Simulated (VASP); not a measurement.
# Nb in VASP: notebook

Nb is run at these levels: PBE; tasks: single point.

Everything below comes from runs of VASP 6.6.1. Logs are shortened: lines on timing, memory, paths and dates and some standing lists are left out, and cuts for length are marked.

## (1) The cell of the first run

The cell holds a slab with vacuum, 1 atom: a = 2.328 Å, b = 2.328 Å, c = 14.000 Å, α = 90.00°, β = 90.00°, γ = 120.00°.

## (2) Single point, PBE, collinear spin

File INCAR:

```
SYSTEM = Nb
PREC = Accurate
ENCUT = 520
EDIFF = 1E-6
ISMEAR = -1
SIGMA = 0.05
LREAL = .False.
LASPH = .True.
NELM = 150
ALGO = Normal
ISIF = 2
LWAVE = .False.
LCHARG = .False.
ISPIN = 2
MAGMOM = 1
LORBIT = 11
LMAXMIX = 4
GGA = PE
NBANDS = 16
```

File KPOINTS:

```
Automatic mesh
0
Gamma
  26 26 1
  0 0 0
```

File POSCAR:

```
Nb
1.0
    2.3281939800      0.0000000000      0.0000000000
   -1.1640969900      2.0162750200      0.0000000000
    0.0000000000      0.0000000000     14.0000000000
Nb
1
Direct
    0.0000000000      0.0000000000      0.5000000000
```

Potentials or basis: VASP PAW PBE potentials, release 64 (Nb_sv).

Command:

```sh
> cat potpaw_PBE.64/Nb_sv/POTCAR > POTCAR
> mpirun -np 1 vasp_std > vasp.out
```

OUTCAR:

```text
SYSTEM = Nb
   PREC = Accurate
   ENCUT = 520
   EDIFF = 1E-6
   ISMEAR = -1
   LREAL = .False.
   LASPH = .True.
   NELM = 150
   ISIF = 2
   ISPIN = 2
   LORBIT = 11
   GGA = PE

 ion  position               nearest neighbor table
   1  0.000  0.000  0.500-

  LATTYP: Found a hexagonal cell.
 ALAT       =     2.3281939800
 C/A-ratio  =     6.0132446524

  Lattice vectors:

 A1 = (   2.3281939800,   0.0000000000,   0.0000000000)
 A2 = (  -1.1640969900,   2.0162750200,   0.0000000000)
 A3 = (   0.0000000000,   0.0000000000,  14.0000000000)

Analysis of symmetry for initial positions (statically):
=====================================================================
 Subroutine PRICEL returns:
 Original cell was already a primitive cell.

 Routine SETGRP: Setting up the symmetry group for a
 hexagonal supercell.

 Subroutine GETGRP returns: Found 24 space group operations
 (whereof 24 operations were pure point group operations)
 out of a pool of 24 trial point group operations.

The static configuration has the point symmetry D_6h.

Analysis of symmetry for dynamics (positions and initial velocities):
=====================================================================
 Subroutine PRICEL returns:
 Original cell was already a primitive cell.

 Routine SETGRP: Setting up the symmetry group for a
 hexagonal supercell.

 Subroutine GETGRP returns: Found 24 space group operations
 (whereof 24 operations were pure point group operations)
 out of a pool of 24 trial point group operations.

The dynamic configuration has the point symmetry D_6h.

Analysis of structural, dynamic, and magnetic symmetry:
=====================================================================
 Subroutine PRICEL returns:
 Original cell was already a primitive cell.

 Routine SETGRP: Setting up the symmetry group for a
 hexagonal supercell.

 Subroutine GETGRP returns: Found 24 space group operations
 (whereof 24 operations were pure point group operations)
 out of a pool of 24 trial point group operations.

The overall configuration has the point symmetry D_6h.

 Subroutine INISYM returns: Found 24 space group operations
 (whereof 24 operations are pure point group operations),
 and found     1 'primitive' translations

----------------------------------------------------------------------------------------

                                     Primitive cell

  volume of cell :      65.7199

  direct lattice vectors                    reciprocal lattice vectors
     2.328193980  0.000000000  0.000000000     0.429517475  0.247982044  0.000000000
    -1.164096990  2.016275020  0.000000000     0.000000000  0.495964087  0.000000000
     0.000000000  0.000000000 14.000000000     0.000000000  0.000000000  0.071428571

  length of vectors
     2.328193980  2.328193883 14.000000000     0.495964067  0.495964087  0.071428571

  position of ions in fractional coordinates (direct lattice)
     0.000000000  0.000000000  0.500000000

  ion indices of the primitive-cell ions
   primitive index   ion index
                 1           1

----------------------------------------------------------------------------------------

 KPOINTS: Automatic mesh

Automatic generation of k-mesh.
 Grid dimensions read from file:
 generate k-points for:   26   26    1

 Generating k-lattice:

  Cartesian coordinates                     Fractional coordinates (reciprocal lattice)
     0.016519903  0.009537771  0.000000000     0.038461538 -0.000000000  0.000000000
     0.000000000  0.019075542  0.000000000     0.000000000  0.038461538  0.000000000
     0.000000000  0.000000000  0.071428571     0.000000000  0.000000000  1.000000000

  Length of vectors
     0.019075541  0.019075542  0.071428571

  Shift w.r.t. Gamma in fractional coordinates (k-lattice)
     0.000000000  0.000000000  0.000000000

 Subroutine IBZKPT returns following result:
 ===========================================

 Found     70 irreducible k-points:

 Following reciprocal coordinates:
            Coordinates               Weight
  0.000000  0.000000  0.000000      1.000000
  0.038462 -0.000000  0.000000      6.000000
  0.076923 -0.000000  0.000000      6.000000
  0.115385 -0.000000  0.000000      6.000000
  0.153846 -0.000000  0.000000      6.000000
  0.192308  0.000000  0.000000      6.000000
[... 16 lines left out ...]
  0.346154  0.038462  0.000000     12.000000
  0.384615  0.038462  0.000000     12.000000
 [... further k-points ...]
   k-points           NKPTS =     70   k-points in BZ     NKDIM =     70   number of bands    NBANDS=     16
   number of dos      NEDOS =    301   number of ions     NIONS =      1
   total plane-waves  NPLWV =  34992
   dimension x,y,z NGX =    18 NGY =   18 NGZ =  108
   dimension x,y,z NGXF=    36 NGYF=   36 NGZF=  216
   ions per type =               1
   NGX,Y,Z   is equivalent  to a cutoff of  12.85, 12.85, 12.82 a.u.
   NGXF,Y,Z  is equivalent  to a cutoff of  25.71, 25.71, 25.65 a.u.
 SYSTEM =  Nb
   PREC   = accura    normal or accurate (medium, high low for compatibility)
   ISTART =      0    job   : 0-new  1-cont  2-samecut
   ICHARG =      2    charge: 1-file 2-atom 10-const
   ISPIN  =      2    spin polarized calculation?
   LNONCOLLINEAR =      F non collinear calculations
   LSORBIT =      F    spin-orbit coupling
   LASPH  =      T    aspherical Exc in radial PAW
   ENCUT  =  520.0 eV  38.22 Ry    6.18 a.u.   4.33  4.33 26.03*2*pi/ulx,y,z
   NELM   =    150;   NELMIN=  2; NELMDL= -5     # of ELM steps
   EDIFF  = 0.1E-05   stopping-criterion for ELM
   LREAL  =      F    real-space projection
   EDIFFG = 0.1E-04   stopping-criterion for IOM
   NSW    =      0    number of steps for IOM
   IBRION =     -1    ionic relax: 0-MD 1-quasi-New 2-CG
   NFREE  =      0    steps in history (QN), initial steepest desc. (CG)
   ISIF   =      2    stress and relaxation
   ISYM   =      2    0-nonsym 1-usesym 2-fastsym
   POTIM  = 0.5000    time-step for ionic-motion
   TEBEG  =    0.0;   TEEND  =   0.0 temperature during run
   PSTRESS=    0.0 pullay stress
   NELECT =      13.0000    total number of electrons
   NUPDOWN=      -1.0000    fix difference up-down
   EMIN   =  10.00;   EMAX   =-10.00  energy-range for DOS
   EFERMI =   0.00;   METHOD = LEGACY
   ISMEAR =    -1;   SIGMA  =   0.05  broadening in eV -4-tet -1-fermi 0-gaus
   EFERMI_NEDOS =   21; number of points for ismear=-14 and -15
   IALGO  =     38    algorithm
   IMIX   =      4    mixing-type and parameters
     AMIX     =   0.40;   BMIX     =  1.00
     AMIX_MAG =   1.60;   BMIX_MAG =  1.00
  volume/ion in A,a.u.               =      65.72       443.50
  Fermi-wavevector in a.u.,A,eV,Ry     =   0.953872  1.802558 12.379568  0.909873
  Thomas-Fermi vector in A             =   2.082567
   LORBIT       =     11    0 simple, 1 ext, 2 COOP (PROOUT), +10 PAW based schemes
   GGA     = PE    functional components
   LHFCALC =     F    Hartree Fock is set to
   AEXX    =    0.0000 exact exchange contribution
   IVDW    =     0    specifies the selected vdW correction
   LEPSILON=     F    determine dielectric tensor
   LRPA    =     F    only Hartree local field effects (RPA)
 spin polarized calculation
  energy-cutoff  :      520.00
  volume of cell :       65.72
 maximum number of plane-waves:      1835
 NGX is ok and might be reduce to    18
   NGX =  9   NGY =  9   NGZ = 53

 number of electron      13.0000001 magnetization       0.0001825

 Free energy of the ion-electron system (eV)
  ---------------------------------------------------
  ext. energy  EPLUGINS =         0.00000000
  ---------------------------------------------------
  free energy    TOTEN  =        -6.46661808 eV

  energy without entropy =       -6.45957675  energy(sigma->0) =       -6.46309742

 E-fermi :  -0.4431     XC(G=0):  -4.1749

 val. band max:       -0.4609348311   @ k =   0.3077  -0.0000   0.0000
 cond. band min:      -0.4281717715   @ k =   0.1154   0.0385   0.0000
 fundamental gap:      0.0327630597
 Fermi energy:        -0.4431381289

 spin component 1

 k-point     1 :       0.0000    0.0000    0.0000
  band No.  band energies     occupation
      1     -56.1842      1.00000
      2     -31.8628      1.00000
      3     -28.3740      1.00000
      4     -28.3740      1.00000
      5      -4.3389      1.00000
      6      -3.3843      1.00000
[... 8 lines left out ...]
     15       8.4022      0.00000
     16       9.9290      0.00000

 k-point     2 :       0.0385   -0.0000    0.0000
  band No.  band energies     occupation
      1     -56.1627      1.00000
      2     -31.8455      1.00000
      3     -28.4857      1.00000
      4     -28.3985      1.00000
      5      -4.1998      1.00000
      6      -3.3350      1.00000
[... 8 lines left out ...]
     15       8.6137      0.00000
     16       9.9809      0.00000
[... 387 lines left out ...]
      5      -5.8570      1.00000
      6      -3.9173      1.00000
[... 8 lines left out ...]
     15      13.2631      0.00000
     16      14.4616      0.00000

 k-point    24 :       0.3846    0.0385    0.0000
  band No.  band energies     occupation
      1     -54.6318      1.00000
      2     -34.2371      1.00000
      3     -30.6693      1.00000
      4     -29.8249      1.00000
      5      -6.1741      1.00000
      6      -4.3551      1.00000
[... 8 lines left out ...]
     15      13.3738      0.00000
     16      14.2427      0.00000

 [... further k-points ...]

 spin component 2

 k-point     1 :       0.0000    0.0000    0.0000
  band No.  band energies     occupation
      1     -56.1842      1.00000
      2     -31.8627      1.00000
      3     -28.3740      1.00000
      4     -28.3740      1.00000
      5      -4.3389      1.00000
      6      -3.3840      1.00000
[... 8 lines left out ...]
     15       8.4053      0.00000
     16       9.9325      0.00000

 k-point     2 :       0.0385   -0.0000    0.0000
  band No.  band energies     occupation
      1     -56.1627      1.00000
      2     -31.8454      1.00000
      3     -28.4857      1.00000
      4     -28.3984      1.00000
      5      -4.1997      1.00000
      6      -3.3348      1.00000
[... 8 lines left out ...]
     15       8.6164      0.00000
     16       9.9844      0.00000
[... 387 lines left out ...]
      5      -5.8570      1.00000
      6      -3.9172      1.00000
[... 8 lines left out ...]
     15      13.2655      0.00000
     16      14.4639      0.00000

 k-point    24 :       0.3846    0.0385    0.0000
  band No.  band energies     occupation
      1     -54.6317      1.00000
      2     -34.2371      1.00000
      3     -30.6692      1.00000
      4     -29.8249      1.00000
      5      -6.1740      1.00000
      6      -4.3550      1.00000
[... 8 lines left out ...]
     15      13.3764      0.00000
     16      14.2431      0.00000

 [... further k-points ...]
[... 5 lines left out ...]
  --------------------------------------------------------------------------------------
  -------------------------------------------------------------------------------------
  Total       12.9520908     12.9520893     -0.0209895      0.0000000      0.0000000     -0.0000000
  in kB      315.7573688    315.7573338     -0.5117002      0.0000000      0.0000000     -0.0000000
  external PRESSURE =     210.3343341 kB  Pullay stress =       0.0000000 kB

 VOLUME and BASIS-vectors are now :
 -----------------------------------------------------------------------------
  energy-cutoff  :      520.00
  volume of cell :       65.72
      direct lattice vectors                 reciprocal lattice vectors
     2.328193980  0.000000000  0.000000000     0.429517475  0.247982044  0.000000000
    -1.164096990  2.016275020  0.000000000     0.000000000  0.495964087  0.000000000
     0.000000000  0.000000000 14.000000000     0.000000000  0.000000000  0.071428571

 POSITION                                       TOTAL-FORCE (eV/Angst)
 -----------------------------------------------------------------------------------
      0.00000      0.00000      7.00000        -0.000000      0.000000      0.000000
 -----------------------------------------------------------------------------------
    total drift:                                0.000000      0.000000      0.000000

  FREE ENERGIE OF THE ION-ELECTRON SYSTEM (eV)
  ---------------------------------------------------
  free  energy   TOTEN  =        -6.4666180843 eV

  energy  without entropy=       -6.4595767508  energy(sigma->0) =       -6.46309742

 total charge

# of ion       s       p       d       tot
------------------------------------------
    1        2.249   5.994   3.440  11.683

 magnetization (x)

# of ion       s       p       d       tot
------------------------------------------
    1        0.000   0.000   0.000   0.000
```

Run time: 3.6 min. Hardware: 1 thread of Intel Xeon Platinum 8488C (Sapphire Rapids), shared host; peak memory 0.28 GiB.

Results:

| Quantity | Value |
| --- | --- |
| Free energy | -6.4666 eV |
| Net moment | 0.00 μB per cell |
| Valence electrons inside the program's atomic spheres | Nb 11.68 |

## (3) Single point, PBE, collinear spin

This run uses another cell than the first one.

Changes to INCAR since step 2:

```diff
@@ -14,3 +14,3 @@
 ISPIN = 2
-MAGMOM = 1
+MAGMOM = 0.3
 LORBIT = 11
```

KPOINTS is that of step 2.

File POSCAR:

```
Nb
1.0
    2.6030000000      0.0000000000      0.0000000000
   -1.3015000000      2.2542640000      0.0000000000
    0.0000000000      0.0000000000     14.0000000000
Nb
1
Direct
    0.0000000000      0.0000000000      0.5000000000
```

Potentials or basis: VASP PAW PBE potentials, release 64 (Nb_sv).

Command:

```sh
> cat potpaw_PBE.64/Nb_sv/POTCAR > POTCAR
> mpirun -np 1 vasp_std > vasp.out
```

Run time: 3.1 min. Hardware: 1 thread of Intel Xeon Platinum 8488C (Sapphire Rapids), shared host; peak memory 0.31 GiB.

The run converged. Its results:

| Quantity | Value |
| --- | --- |
| Free energy | -8.0452 eV |
| Net moment | 0.00 μB per cell |
| Valence electrons inside the program's atomic spheres | Nb 11.00 |

Levels at points of the mesh, in eV from the Fermi level:
Spin up:
```
           k point  band 2  band 3  band 4  band 5  band 6  band 7  band 8  band 9  band 10  band 11
(0.00, 0.00, 0.00)  -31.00  -29.34  -29.34   -4.50   -1.65    0.48    0.49    0.49     4.40     4.82
(0.50, 0.00, 0.00)  -32.17  -30.50  -29.99   -4.30   -2.66    2.10    3.27    4.87     7.61     7.78
```
Spin down:
```tsv
k point	band 4	band 5	band 6	band 7	band 8	band 9
(0.00, 0.00, 0.00)	-29.34	-4.50	-1.65	0.48	0.49	0.49
(0.50, 0.00, 0.00)	-29.99	-4.30	-2.66	2.10	3.27	4.87
```
